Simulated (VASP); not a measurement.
# VRe2 (I4/mmm) in VASP: single point with PBE

Aim: the single point of VRe2 with PBE.

Program: VASP 6.6.1. These are calculated values, not measurements. Logs are shortened: lines on timing, memory, paths and dates and some standing lists are left out, and cuts for length are marked.

### 1 The crystal as given

Symmetry: I4/mmm, No. 139, tetragonal system. The conventional cell has a = 3.065 Å, b = 3.065 Å, c = 9.194 Å, α = 90.00°, β = 90.00°, γ = 90.00°. V (site symmetry 4/mmm) is surrounded by 8 Re at 2.65 Å. Re (site symmetry 4mm) has 4 V at 2.65 Å and 4 Re at 2.65 Å as nearest neighbours.

The cell was built by a generator and needn't be a form met in nature.

### 2 Single point, PBE

Contents of INCAR:

```
PREC = Accurate ; ENCUT = 520
EDIFF = 1E-6 ; ISMEAR = 0
SIGMA = 0.1 ; LREAL = F
LASPH = T ; NELM = 60
ALGO = Normal ; ISIF = 2
LWAVE = F ; LCHARG = F
GGA = PE ; NBANDS = 20
```

Contents of KPOINTS:

```
regular mesh
0
Gamma
  6 6 6
```

Contents of POSCAR:

```
VRe2
1.0
    3.0647000000      0.0000000000      0.0000000000
    0.0000000000      3.0647000000      0.0000000000
    1.5323500000      1.5323500000      4.5970600000
V Re
1 2
Direct
    0.0000000000      0.0000000000      0.0000000000
    0.6666666700      0.6666666700      0.6666666700
    0.3333333300      0.3333333300      0.3333333300
```

Potentials or basis: VASP PAW PBE potentials, release 64 (V_sv, Re).

Launch:

```
cat potpaw_PBE.64/V_sv/POTCAR potpaw_PBE.64/Re/POTCAR > POTCAR
mpirun -np 1 vasp_std > vasp.out
```

OUTCAR:

```text
PREC = Accurate
   ENCUT = 520
   EDIFF = 1E-6
   ISMEAR = 0
   LREAL = F
   LASPH = T
   NELM = 60
   ISIF = 2
   GGA = PE

 ion  position               nearest neighbor table
   1  0.000  0.000  0.000-   2 2.65   3 2.65   2 2.65   2 2.65   3 2.65   3 2.65   2 2.65   3 2.65
                             3 3.06   2 3.06
   2  0.667  0.667  0.667-   1 2.65   3 2.65   1 2.65   1 2.65   1 2.65   3 2.65   3 2.65   3 2.65
                             3 3.06   1 3.06
   3  0.333  0.333  0.333-   1 2.65   2 2.65   1 2.65   1 2.65   1 2.65   2 2.65   2 2.65   2 2.65
                             2 3.06   1 3.06

  LATTYP: Found a body centered tetragonal cell.
 ALAT       =     3.0647000000
 C/A-ratio  =     3.0000065259

  Lattice vectors:

 A1 = (   1.5323500000,  -1.5323500000,  -4.5970600000)
 A2 = (  -1.5323500000,   1.5323500000,  -4.5970600000)
 A3 = (   1.5323500000,   1.5323500000,   4.5970600000)

Analysis of symmetry for initial positions (statically):
=====================================================================
 Subroutine PRICEL returns:
 Original cell was already a primitive cell.

 Routine SETGRP: Setting up the symmetry group for a
 body centered tetragonal supercell.

 Subroutine GETGRP returns: Found 16 space group operations
 (whereof 16 operations were pure point group operations)
 out of a pool of 16 trial point group operations.

The static configuration has the point symmetry D_4h.

Analysis of symmetry for dynamics (positions and initial velocities):
=====================================================================
 Subroutine PRICEL returns:
 Original cell was already a primitive cell.

 Routine SETGRP: Setting up the symmetry group for a
 body centered tetragonal supercell.

 Subroutine GETGRP returns: Found 16 space group operations
 (whereof 16 operations were pure point group operations)
 out of a pool of 16 trial point group operations.

The dynamic configuration has the point symmetry D_4h.

 Subroutine INISYM returns: Found 16 space group operations
 (whereof 16 operations are pure point group operations),
 and found     1 'primitive' translations

----------------------------------------------------------------------------------------

                                     Primitive cell

  volume of cell :      43.1774

  direct lattice vectors                    reciprocal lattice vectors
     3.064700000  0.000000000  0.000000000     0.326296212  0.000000000 -0.108765167
     0.000000000  3.064700000  0.000000000     0.000000000  0.326296212 -0.108765167
     1.532350000  1.532350000  4.597060000     0.000000000  0.000000000  0.217530335

  length of vectors
     3.064700000  3.064700000  5.082239043     0.343946332  0.343946332  0.217530335

  position of ions in fractional coordinates (direct lattice)
     0.000000000  0.000000000  0.000000000
     0.666666670  0.666666670  0.666666670
     0.333333330  0.333333330  0.333333330

  ion indices of the primitive-cell ions
   primitive index   ion index
                 1           1
                 2           2
                 3           3

----------------------------------------------------------------------------------------

 KPOINTS: regular mesh

Automatic generation of k-mesh.
 Grid dimensions read from file:
 generate k-points for:    6    6    6

 Generating k-lattice:

  Cartesian coordinates                     Fractional coordinates (reciprocal lattice)
     0.054382702  0.000000000 -0.018127528     0.166666667  0.000000000  0.000000000
     0.000000000  0.054382702 -0.018127528     0.000000000  0.166666667  0.000000000
     0.000000000  0.000000000  0.036255056     0.000000000  0.000000000  0.166666667

  Length of vectors
     0.057324389  0.057324389  0.036255056

  Shift w.r.t. Gamma in fractional coordinates (k-lattice)
     0.000000000  0.000000000  0.000000000

 Subroutine IBZKPT returns following result:
 ===========================================

 Found     30 irreducible k-points:

 Following reciprocal coordinates:
            Coordinates               Weight
  0.000000  0.000000  0.000000      1.000000
  0.166667  0.000000  0.000000      8.000000
  0.333333  0.000000  0.000000      8.000000
  0.500000  0.000000  0.000000      4.000000
  0.166667  0.166667  0.000000      8.000000
  0.333333  0.166667  0.000000     16.000000
[... 16 lines left out ...]
 -0.333333 -0.333333  0.166667      4.000000
 -0.166667 -0.333333  0.166667     16.000000
 [... further k-points ...]
   k-points           NKPTS =     30   k-points in BZ     NKDIM =     30   number of bands    NBANDS=     20
   number of dos      NEDOS =    301   number of ions     NIONS =      3
   total plane-waves  NPLWV =  23040
   dimension x,y,z NGX =    24 NGY =   24 NGZ =   40
   dimension x,y,z NGXF=    48 NGYF=   48 NGZF=   80
   ions per type =               1   2
   NGX,Y,Z   is equivalent  to a cutoff of  13.02, 13.02, 13.08 a.u.
   NGXF,Y,Z  is equivalent  to a cutoff of  26.04, 26.04, 26.17 a.u.
 SYSTEM =  unknown system
   PREC   = accura    normal or accurate (medium, high low for compatibility)
   ISTART =      0    job   : 0-new  1-cont  2-samecut
   ICHARG =      2    charge: 1-file 2-atom 10-const
   ISPIN  =      1    spin polarized calculation?
   LNONCOLLINEAR =      F non collinear calculations
   LSORBIT =      F    spin-orbit coupling
   LASPH  =      T    aspherical Exc in radial PAW
   ENCUT  =  520.0 eV  38.22 Ry    6.18 a.u.   5.70  5.70  9.45*2*pi/ulx,y,z
   NELM   =     60;   NELMIN=  2; NELMDL= -5     # of ELM steps
   EDIFF  = 0.1E-05   stopping-criterion for ELM
   LREAL  =      F    real-space projection
   EDIFFG = 0.1E-04   stopping-criterion for IOM
   NSW    =      0    number of steps for IOM
   IBRION =     -1    ionic relax: 0-MD 1-quasi-New 2-CG
   NFREE  =      0    steps in history (QN), initial steepest desc. (CG)
   ISIF   =      2    stress and relaxation
   ISYM   =      2    0-nonsym 1-usesym 2-fastsym
   POTIM  = 0.5000    time-step for ionic-motion
   TEBEG  =    0.0;   TEEND  =   0.0 temperature during run
   PSTRESS=    0.0 pullay stress
   NELECT =      27.0000    total number of electrons
   NUPDOWN=      -1.0000    fix difference up-down
   EMIN   =  10.00;   EMAX   =-10.00  energy-range for DOS
   EFERMI =   0.00;   METHOD = LEGACY
   ISMEAR =     0;   SIGMA  =   0.10  broadening in eV -4-tet -1-fermi 0-gaus
   EFERMI_NEDOS =   21; number of points for ismear=-14 and -15
   IALGO  =     38    algorithm
   IMIX   =      4    mixing-type and parameters
     AMIX     =   0.40;   BMIX     =  1.00
     AMIX_MAG =   1.60;   BMIX_MAG =  1.00
  volume/ion in A,a.u.               =      14.39        97.13
  Fermi-wavevector in a.u.,A,eV,Ry     =   1.399944  2.645511 26.665292  1.959844
  Thomas-Fermi vector in A             =   2.522954
   LORBIT       =      0    0 simple, 1 ext, 2 COOP (PROOUT), +10 PAW based schemes
   GGA     = PE    functional components
   LHFCALC =     F    Hartree Fock is set to
   AEXX    =    0.0000 exact exchange contribution
   IVDW    =     0    specifies the selected vdW correction
   LEPSILON=     F    determine dielectric tensor
   LRPA    =     F    only Hartree local field effects (RPA)
 non-spin polarized calculation
 Gauss-broadening in eV      SIGMA  =   0.10
  energy-cutoff  :      520.00
  volume of cell :       43.18
 maximum number of plane-waves:      1185
   NGX = 11   NGY = 11   NGZ = 19

 number of electron      27.0000003 magnetization

 Free energy of the ion-electron system (eV)
  ---------------------------------------------------
  ext. energy  EPLUGINS =         0.00000000
  ---------------------------------------------------
  free energy    TOTEN  =       -34.32300799 eV

  energy without entropy =      -34.30783432  energy(sigma->0) =      -34.31542116

 E-fermi :   9.1085     XC(G=0): -13.4507

 val. band max:        9.0354280001   @ k =   0.5000   0.1667   0.0000
 cond. band min:       9.1412907729   @ k =   0.0000   0.0000   0.0000
 fundamental gap:      0.1058627728
 Fermi energy:         9.1084874992

 k-point     1 :       0.0000    0.0000    0.0000
  band No.  band energies     occupation
      1     -55.4667      2.00000
      2     -29.3386      2.00000
      3     -29.2459      2.00000
      4     -29.2459      2.00000
      5      -0.5507      2.00000
      6       3.5632      2.00000
[... 12 lines left out ...]
     19      10.7189      0.00000
     20      11.1112      0.00000

 k-point     2 :       0.1667    0.0000    0.0000
  band No.  band energies     occupation
      1     -55.4637      2.00000
      2     -29.3348      2.00000
      3     -29.2791      2.00000
      4     -29.2439      2.00000
      5       0.1393      2.00000
      6       3.4760      2.00000
[... 12 lines left out ...]
     19      11.7024      0.00000
     20      12.3925      0.00000

 k-point     3 :       0.3333    0.0000    0.0000
  band No.  band energies     occupation
      1     -55.4577      2.00000
      2     -29.3448      2.00000
      3     -29.3270      2.00000
      4     -29.2397      2.00000
      5       1.7934      2.00000
      6       3.0851      2.00000
[... 12 lines left out ...]
     19      12.4561      0.00000
     20      12.5647      0.00000

 k-point     4 :       0.5000    0.0000    0.0000
  band No.  band energies     occupation
      1     -55.4547      2.00000
      2     -29.3771      2.00000
      3     -29.3230      2.00000
      4     -29.2376      2.00000
      5       2.6351      2.00000
      6       2.8931      2.00000
[... 429 lines left out ...]
 k-point    23 :      -0.3333   -0.3333    0.1667
  band No.  band energies     occupation
      1     -55.4497      2.00000
      2     -29.3364      2.00000
      3     -29.3338      2.00000
      4     -29.3222      2.00000
      5       3.5965      2.00000
      6       4.2167      2.00000
[... 12 lines left out ...]
     19      12.8719      0.00000
     20      14.0036      0.00000

 k-point    24 :      -0.1667   -0.3333    0.1667
  band No.  band energies     occupation
      1     -55.4549      2.00000
      2     -29.3412      2.00000
      3     -29.3262      2.00000
      4     -29.2715      2.00000
      5       2.8972      2.00000
      6       3.3536      2.00000
[... 12 lines left out ...]
     19      11.7045      0.00000
     20      11.9913      0.00000

 [... further k-points ...]

------------------------ aborting loop because EDIFF is reached ----------------------------------------

  FORCE on cell =-STRESS in cart. coord.  units (eV):
  Direction    XX          YY          ZZ          XY          YZ          ZX
  --------------------------------------------------------------------------------------
  -------------------------------------------------------------------------------------
  Total       -0.1184663     -0.1184663      0.1522074      0.0000000      0.0000000     -0.0000000
  in kB       -4.3959138     -4.3959138      5.6479435      0.0000000      0.0000000     -0.0000000
  external PRESSURE =      -1.0479614 kB  Pullay stress =       0.0000000 kB

 VOLUME and BASIS-vectors are now :
 -----------------------------------------------------------------------------
  energy-cutoff  :      520.00
  volume of cell :       43.18
      direct lattice vectors                 reciprocal lattice vectors
     3.064700000  0.000000000  0.000000000     0.326296212  0.000000000 -0.108765167
     0.000000000  3.064700000  0.000000000     0.000000000  0.326296212 -0.108765167
     1.532350000  1.532350000  4.597060000     0.000000000  0.000000000  0.217530335

 POSITION                                       TOTAL-FORCE (eV/Angst)
 -----------------------------------------------------------------------------------
      0.00000      0.00000      0.00000         0.000000      0.000000     -0.000000
      3.06470      3.06470      3.06471        -0.000000     -0.000000      1.046246
      1.53235      1.53235      1.53235         0.000000      0.000000     -1.046246
 -----------------------------------------------------------------------------------
    total drift:                               -0.000000     -0.000000     -0.000000

  FREE ENERGIE OF THE ION-ELECTRON SYSTEM (eV)
  ---------------------------------------------------
  free  energy   TOTEN  =       -34.3230079945 eV

  energy  without entropy=      -34.3078343179  energy(sigma->0) =      -34.31542116
```

Run time: 20 s. Hardware: 1 thread of Intel Xeon Platinum 8488C (Sapphire Rapids), shared host; peak memory 0.17 GiB.

Results:

```yaml
Free_energy: -34.3230 eV
Pressure: -0.1 GPa
Largest_force: 1.046 eV/Å
Band_gap_on_the_k_mesh: none (metal or under the smearing width)
```

Forces on the atoms (eV/Å):
```
V    0.000  0.000  0.000
Re   0.000  0.000  1.046
Re   0.000  0.000 -1.046
```

Stress tensor (GPa, compression positive):
```
-0.44  0.00  0.00
 0.00 -0.44  0.00
 0.00  0.00  0.56
```

Caveat: the k mesh is coarse (spacing up to 0.36 Å⁻¹), so the values aren't converged; forces of over 1 eV/Å show positions far from the minimum, so gaps and moduli don't describe the material at rest. The run has no spin-orbit coupling, so splittings on Re are missing.
